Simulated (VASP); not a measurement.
Output of a VASP run:

File OUTCAR:
```
 ion  position               nearest neighbor table
   1  0.833  0.333  0.327-   3 2.68   3 2.68   2 2.68   2 2.68   4 2.68   4 2.68   5 2.88   8 2.88
                             7 2.88
   2  0.333  0.333  0.327-   4 2.68   4 2.68   1 2.68   1 2.68   3 2.68   3 2.68   6 2.88   7 2.88
                             8 2.88
   3  0.833  0.833  0.327-   1 2.68   1 2.68   4 2.68   4 2.68   2 2.68   2 2.68   7 2.88   6 2.88
                             5 2.88
   4  0.333  0.833  0.327-   2 2.68   2 2.68   3 2.68   3 2.68   1 2.68   1 2.68   8 2.88   5 2.88
                             6 2.88
   5  0.000  0.000  0.442-   7 2.68   7 2.68   6 2.68   6 2.68   8 2.68   8 2.68   1 2.88   4 2.88
                             3 2.88   9 2.88  12 2.88  11 2.88
   6  0.500  0.000  0.442-   8 2.68   8 2.68   5 2.68   5 2.68   7 2.68   7 2.68   2 2.88   3 2.88
                             4 2.88  10 2.88  11 2.88  12 2.88
   7  0.000  0.500  0.442-   5 2.68   5 2.68   8 2.68   8 2.68   6 2.68   6 2.68   3 2.88   2 2.88
                             1 2.88  11 2.88  10 2.88   9 2.88
   8  0.500  0.500  0.442-   6 2.68   6 2.68   7 2.68   7 2.68   5 2.68   5 2.68   4 2.88   1 2.88
                             2 2.88  12 2.88   9 2.88  10 2.88
   9  0.833  0.333  0.558-  11 2.68  11 2.68  10 2.68  10 2.68  12 2.68  12 2.68  13 2.88  16 2.88
                            15 2.88   5 2.88   8 2.88   7 2.88
  10  0.333  0.333  0.558-  12 2.68  12 2.68   9 2.68   9 2.68  11 2.68  11 2.68  14 2.88  15 2.88
                            16 2.88   6 2.88   7 2.88   8 2.88
  11  0.833  0.833  0.558-   9 2.68   9 2.68  12 2.68  12 2.68  10 2.68  10 2.68  15 2.88  14 2.88
                            13 2.88   7 2.88   6 2.88   5 2.88
  12  0.333  0.833  0.558-  10 2.68  10 2.68  11 2.68  11 2.68   9 2.68   9 2.68  16 2.88  13 2.88
                            14 2.88   8 2.88   5 2.88   6 2.88
  13  0.000  0.000  0.673-  15 2.68  15 2.68  14 2.68  14 2.68  16 2.68  16 2.68   9 2.88  12 2.88
                            11 2.88
  14  0.500  0.000  0.673-  16 2.68  16 2.68  13 2.68  13 2.68  15 2.68  15 2.68  10 2.88  11 2.88
                            12 2.88
  15  0.000  0.500  0.673-  13 2.68  13 2.68  16 2.68  16 2.68  14 2.68  14 2.68  11 2.88  10 2.88
                             9 2.88
  16  0.500  0.500  0.673-  14 2.68  14 2.68  15 2.68  15 2.68  13 2.68  13 2.68  12 2.88   9 2.88
                            10 2.88
  LATTYP: Found a hexagonal cell.
 ALAT       =     5.3549077306
 C/A-ratio  =     3.9324975073
 Subroutine PRICEL returns following result:
  LATTYP: Found a hexagonal cell.
 ALAT       =     2.6774538653
 C/A-ratio  =     7.8649950146
 Subroutine GETGRP returns: Found 12 space group operations
The static configuration has the point symmetry C_3v.
 The point group associated with its full space group is D_3d.
The dynamic configuration has the point symmetry C_3v.
 Subroutine INISYM returns: Found 12 space group operations
 Subroutine IBZKPT returns following result:
 Found      7 irreducible k-points:

 Following reciprocal coordinates:
            Coordinates               Weight
  0.000000  0.000000  0.000000      1.000000
  0.166667  0.000000  0.000000      6.000000
  0.333333 -0.000000  0.000000      6.000000
  0.500000  0.000000  0.000000      3.000000
  0.333333  0.166667  0.000000      6.000000
  0.500000  0.166667  0.000000     12.000000
 -0.333333  0.333333  0.000000      2.000000
   k-points           NKPTS =      7   k-points in BZ     NKDIM =      7   number of bands    NBANDS=    115
   number of dos      NEDOS =    301   number of ions     NIONS =     16
   total plane-waves  NPLWV =  84672
   dimension x,y,z NGX =    28 NGY =   28 NGZ =  108
   dimension x,y,z NGXF=    56 NGYF=   56 NGZF=  216
   ions per type =              16
   PREC   = normal    normal or accurate (medium, high low for compatibility)
   ISTART =      0    job   : 0-new  1-cont  2-samecut
   ICHARG =      2    charge: 1-file 2-atom 10-const
   ISPIN  =      1    spin polarized calculation?
   LNONCOLLINEAR =      F non collinear calculations
   LSORBIT =      F    spin-orbit coupling
   INIWAV =      1    electr: 0-lowe 1-rand  2-diag
   ENCUT  =  400.0 eV  29.40 Ry    5.42 a.u.   8.73  8.73 34.34*2*pi/ulx,y,z
   NELM   =    100;   NELMIN=  4; NELMDL= -5     # of ELM steps
   EDIFF  = 0.1E-04   stopping-criterion for ELM
   LREAL  =      F    real-space projection
   NLSPLINE    = F    spline interpolate recip. space projectors
   LMAXMIX     =    4 max onsite mixed and CHGCAR
   VOSKOWN=      0    Vosko Wilk Nusair interpolation
   EDIFFG = -.3E-01   stopping-criterion for IOM
   NSW    =     50    number of steps for IOM
   NBLOCK =      1;   KBLOCK =     50    inner block; outer block
...
```

OSZICAR:
```
       N       E                     dE             d eps       ncg     rms          rms(c)
DAV:   1     0.131374088416E+04    0.13137E+04   -0.79817E+04  1618   0.175E+03
DAV:   2     0.138020956230E+03   -0.11757E+04   -0.11329E+04  1610   0.424E+02
DAV:   3    -0.126321805147E+02   -0.15065E+03   -0.14726E+03  1679   0.162E+02
DAV:   4    -0.181711103162E+02   -0.55389E+01   -0.54885E+01  1724   0.344E+01
DAV:   5    -0.182201869477E+02   -0.49077E-01   -0.49038E-01  1774   0.251E+00    0.104E+01
DAV:   6    -0.167754176086E+02    0.14448E+01   -0.80460E+00  1884   0.233E+01    0.788E+00
DAV:   7    -0.167280855493E+02    0.47332E-01   -0.38164E-01  1755   0.681E+00    0.444E+00
DAV:   8    -0.167033420692E+02    0.24743E-01   -0.14247E-01  1728   0.892E+00    0.865E-01
DAV:   9    -0.166979283802E+02    0.54137E-02   -0.44362E-02  1788   0.433E+00    0.230E-01
DAV:  10    -0.166985300579E+02   -0.60168E-03   -0.23986E-02  1882   0.166E+00    0.165E-01
DAV:  11    -0.166992901233E+02   -0.76007E-03   -0.11539E-02  1675   0.104E+00    0.838E-02
DAV:  12    -0.166992463431E+02    0.43780E-04   -0.54528E-04  1702   0.152E-01    0.552E-02
DAV:  13    -0.166991952882E+02    0.51055E-04   -0.19121E-04  1679   0.142E-01    0.207E-02
DAV:  14    -0.166992226810E+02   -0.27393E-04   -0.15109E-04  1656   0.664E-02    0.150E-02
DAV:  15    -0.166992520082E+02   -0.29327E-04   -0.33490E-05  1356   0.789E-02    0.665E-03
DAV:  16    -0.166992776840E+02   -0.25676E-04   -0.16287E-05  1060   0.147E-02    0.108E-02
DAV:  17    -0.166992933755E+02   -0.15691E-04   -0.54644E-06   995   0.284E-02    0.442E-03
DAV:  18    -0.166993346724E+02   -0.41297E-04   -0.28975E-06  1034   0.115E-02    0.173E-03
DAV:  19    -0.166993538011E+02   -0.19129E-04   -0.62793E-07   970   0.578E-03    0.328E-03
DAV:  20    -0.166993654216E+02   -0.11620E-04   -0.13044E-06   991   0.981E-03    0.447E-04
DAV:  21    -0.166993671813E+02   -0.17598E-05   -0.65026E-08   941   0.370E-03
   1 F= -.16699367E+02 E0= -.16696932E+02  d E =-.166994E+02
       N       E                     dE             d eps       ncg     rms          rms(c)
DAV:   1    -0.167010707766E+02   -0.17054E-02   -0.51787E-01  1655   0.238E+00    0.286E-02
DAV:   2    -0.167012580241E+02   -0.18725E-03   -0.19621E-03  1697   0.186E-01    0.249E-02
DAV:   3    -0.167012581815E+02   -0.15735E-06   -0.32713E-05  1302   0.310E-02    0.136E-02
DAV:   4    -0.167012671138E+02   -0.89324E-05   -0.31074E-06   936   0.754E-03
   2 F= -.16701267E+02 E0= -.16698688E+02  d E =-.189993E-02
       N       E                     dE             d eps       ncg     rms          rms(c)
DAV:   1    -0.167025818924E+02   -0.13237E-02   -0.46629E+00  1619   0.716E+00    0.869E-02
DAV:   2    -0.167043125461E+02   -0.17307E-02   -0.18043E-02  1678   0.586E-01    0.846E-02
DAV:   3    -0.167043076687E+02    0.48774E-05   -0.34544E-04  1710   0.104E-01    0.461E-02
DAV:   4    -0.167043404919E+02   -0.32823E-04   -0.21311E-05  1120   0.360E-02    0.186E-02
DAV:   5    -0.167043475844E+02   -0.70925E-05   -0.12827E-05   974   0.539E-02
   3 F= -.16704348E+02 E0= -.16701332E+02  d E =-.498040E-02
```

File OUTCAR:
```
------------------------ aborting loop because EDIFF is reached ----------------------------------------
  FORCE on cell =-STRESS in cart. coord.  units (eV):
  Direction    XX          YY          ZZ          XY          YZ          ZX
  --------------------------------------------------------------------------------------
  Total       -6.9183179     -6.9183178     -0.0288135      0.0000008     -0.0000000     -0.0000000
  in kB      -21.1961014    -21.1961013     -0.0882778      0.0000023     -0.0000000     -0.0000000
  external PRESSURE =     -14.1601602 kB  Pullay stress =       0.0000000 kB
  volume of cell :      522.94
      direct lattice vectors                 reciprocal lattice vectors
     5.354907995  0.000000000  0.000000000     0.186744572 -0.107817009  0.000000000
     2.677453494  4.637486344  0.000000000     0.000000000  0.215634058  0.000000000
     0.000000000  0.000000000 21.058161302     0.000000000  0.000000000  0.047487527
 POSITION                                       TOTAL-FORCE (eV/Angst)
 -----------------------------------------------------------------------------------
      5.35491      1.54583      6.86841         0.000000      0.000000     -0.025147
      2.67745      1.54583      6.86841         0.000000      0.000000     -0.025147
      6.69363      3.86457      6.86841         0.000000      0.000000     -0.025147
      4.01618      3.86457      6.86841         0.000000      0.000000     -0.025147
      0.00000      0.00000      9.32098         0.000000      0.000000     -0.014376
      2.67745      0.00000      9.32098        -0.000000      0.000000     -0.014376
      1.33873      2.31874      9.32098         0.000000      0.000000     -0.014376
      4.01618      2.31874      9.32098        -0.000000      0.000000     -0.014376
      5.35491      1.54583     11.73718        -0.000000     -0.000000      0.014376
      2.67745      1.54583     11.73718         0.000000     -0.000000      0.014376
      6.69363      3.86457     11.73718        -0.000000     -0.000000      0.014376
      4.01618      3.86457     11.73718         0.000000     -0.000000      0.014376
      0.00000      0.00000     14.18975        -0.000000     -0.000000      0.025147
      2.67745      0.00000     14.18975        -0.000000     -0.000000      0.025147
      1.33873      2.31874     14.18975        -0.000000     -0.000000      0.025147
      4.01618      2.31874     14.18975        -0.000000     -0.000000      0.025147
 -----------------------------------------------------------------------------------
    total drift:                                0.002556      0.001476     -0.009602
  FREE ENERGIE OF THE ION-ELECTRON SYSTEM (eV)
  ---------------------------------------------------
  free  energy   TOTEN  =       -16.7043475844 eV

  energy  without entropy=      -16.6952994387  energy(sigma->0) =      -16.70133154

 reached required accuracy - stopping structural energy minimisation
```
(Selected blocks of OUTCAR.)

POSCAR:
```
Zn16
1
    5.3549079946     0.0000000000     0.0000000000
    2.6774534940     4.6374863440     0.0000000000
    0.0000000000     0.0000000000    21.0581613024
Zn
16
Direct
 -0.1666670000   0.3333330000   0.3267210000
  0.3333330000   0.3333330000   0.3267210000
 -0.1666670000   0.8333330000   0.3267210000
  0.3333330000   0.8333330000   0.3267210000
  0.0000000000   0.0000000000   0.4422400000
  0.5000000000   0.0000000000   0.4422400000
  0.0000000000   0.5000000000   0.4422400000
  0.5000000000   0.5000000000   0.4422400000
 -0.1666670000   0.3333330000   0.5577600000
  0.3333330000   0.3333330000   0.5577600000
 -0.1666670000   0.8333330000   0.5577600000
  0.3333330000   0.8333330000   0.5577600000
  0.0000000000   0.0000000000   0.6732790000
  0.5000000000   0.0000000000   0.6732790000
  0.0000000000   0.5000000000   0.6732790000
  0.5000000000   0.5000000000   0.6732790000
```

### Question
Reconstruct the remaining input files.

### Answer
One answer among several that fit: the input of the run itself, PBE GGA, plane waves, VASP's PBE PAW potentials (set 64).

File KPOINTS:
```
Automatic mesh
0
Gamma
6 6 1
0 0 0
```

**INCAR**
```
SYSTEM = Zn16
PREC = Normal
ENCUT = 400
EDIFF = 1E-5
NELM = 100
ALGO = Normal
LREAL = .FALSE.
LASPH = .TRUE.
ISMEAR = 1
SIGMA = 0.1
GGA = PE
LMAXMIX = 4
LWAVE = .TRUE.
LCHARG = .FALSE.
NELMIN = 4
LDIPOL = .TRUE.
IDIPOL = 3
DIPOL = 0.5 0.5 0.5
IBRION = 2
ISIF = 2
NSW = 50
EDIFFG = -0.03
```

POTCAR, in this order: Zn (PBE.64 set). Program: vasp_std.

The cell is a thin slab with vacuum, built from Zn (hcp): (001) face.
